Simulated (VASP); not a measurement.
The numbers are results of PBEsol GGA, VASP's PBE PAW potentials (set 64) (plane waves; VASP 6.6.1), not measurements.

A VASP calculation is set up with these files.

**INCAR**
```
# general
SYSTEM  =GaN
PREC    =Accurate
ENCUT   =520
LREAL   =.False.
LASPH   =.True.

# electronic loop
EDIFF   =1E-7
NELM    =100
ALGO    =Normal
LMAXMIX =4

# smearing
ISMEAR  =0
SIGMA   =0.01

# functional
GGA     =PS

# ions
ISIF    =2

# output
LWAVE   =.False.
LCHARG  =.False.

# other
LCALCPOL=.True.
DIPOL   =0.123 0.137 0.151
```

File KPOINTS:
```
kpoints
0
G
9 9 5
```

POSCAR:
```
GaN
10.3602050
  0.1535898126  -0.2660253553   0.0000000000
  0.1535898126   0.2660253553   0.0000000000
  0.0000000000   0.0000000000   0.4999999915
Ga N
2 2
Direct
  0.6666670000   0.3333330000   0.4815733806
  0.3333330000   0.6666670000  -0.0184266194
  0.6666670000   0.3333330000   0.8954266194
  0.3333330000   0.6666670000   0.3954266194
```

POTCAR, in this order: Ga_d N (PBE.64 set). Program: vasp_std.

What VASP printed:

### OSZICAR
```
       N       E                     dE             d eps       ncg     rms          rms(c)
DAV:   1     0.277081594098E+03    0.27708E+03   -0.18607E+04  1694   0.307E+03
DAV:   2     0.500767053753E+01   -0.27207E+03   -0.26309E+03  1780   0.528E+02
DAV:   3    -0.284024425819E+02   -0.33410E+02   -0.33115E+02  1806   0.154E+02
DAV:   4    -0.297435068348E+02   -0.13411E+01   -0.13379E+01  2216   0.326E+01
DAV:   5    -0.297603653599E+02   -0.16859E-01   -0.16855E-01  1780   0.358E+00    0.104E+01
DAV:   6    -0.259419545725E+02    0.38184E+01   -0.14258E+01  2928   0.596E+01    0.313E+00
DAV:   7    -0.260196706093E+02   -0.77716E-01   -0.16557E+00  1734   0.104E+01    0.267E+00
DAV:   8    -0.259934163817E+02    0.26254E-01   -0.29889E-01  2674   0.833E+00    0.865E-01
DAV:   9    -0.259705012247E+02    0.22915E-01   -0.11532E-01  2848   0.578E+00    0.296E-01
DAV:  10    -0.259712456425E+02   -0.74442E-03   -0.57455E-03  1746   0.785E-01    0.147E-01
DAV:  11    -0.259712492926E+02   -0.36501E-05   -0.56020E-04  2392   0.466E-01    0.280E-02
DAV:  12    -0.259712430957E+02    0.61968E-05   -0.15084E-04  2268   0.954E-02    0.797E-03
DAV:  13    -0.259712442055E+02   -0.11098E-05   -0.18861E-05  2044   0.877E-02    0.667E-03
DAV:  14    -0.259712441898E+02    0.15716E-07   -0.17326E-06  2164   0.283E-02    0.475E-03
DAV:  15    -0.259712440218E+02    0.16798E-06   -0.47697E-07  1926   0.866E-03    0.790E-04
DAV:  16    -0.259712440101E+02    0.11777E-07   -0.74024E-08  1108   0.218E-03
   1 F= -.25971244E+02 E0= -.25971244E+02  d E =-.302442E-64
```

**OUTCAR**
```
------------------------ aborting loop because EDIFF is reached ----------------------------------------
  FORCE on cell =-STRESS in cart. coord.  units (eV):
  Direction    XX          YY          ZZ          XY          YZ          ZX
  --------------------------------------------------------------------------------------
  Total        1.9642074      1.9642073     -1.6023627      0.0000000      0.0000000      0.0000000
  in kB       69.2639799     69.2639780    -56.5042257      0.0000000      0.0000000      0.0000000
  external PRESSURE =      27.3412441 kB  Pullay stress =       0.0000000 kB
  volume of cell :       45.43
      direct lattice vectors                 reciprocal lattice vectors
     1.591221944 -2.756077216  0.000000000     0.314223922 -0.181417268  0.000000000
     1.591221944  2.756077216  0.000000000     0.314223922  0.181417268  0.000000000
     0.000000000  0.000000000  5.180102412     0.000000000  0.000000000  0.193046376
 POSITION                                       TOTAL-FORCE (eV/Angst)
 -----------------------------------------------------------------------------------
      1.59122     -0.91869      2.49460         0.000000     -0.000000      1.252900
      1.59122      0.91869      5.08465         0.000000      0.000000      1.252900
      1.59122     -0.91869      4.63840        -0.000000      0.000000     -1.252900
      1.59122      0.91869      2.04835        -0.000000     -0.000000     -1.252900
 -----------------------------------------------------------------------------------
    total drift:                               -0.000000      0.001015     -0.000578
  FREE ENERGIE OF THE ION-ELECTRON SYSTEM (eV)
  ---------------------------------------------------
  free  energy   TOTEN  =       -25.9712440101 eV

  energy  without entropy=      -25.9712440101  energy(sigma->0) =      -25.97124401

            Ionic dipole moment: p[ion]=(   -14.89384    -1.38906    10.56313 ) |e| Angst

 Total electronic dipole moment: p[elc]=(    -0.00000     0.00001    -4.93002 ) |e| Angst
```
(Selected blocks of OUTCAR.)

The compound is GaN in the wurtzite structure. It was relaxed first.
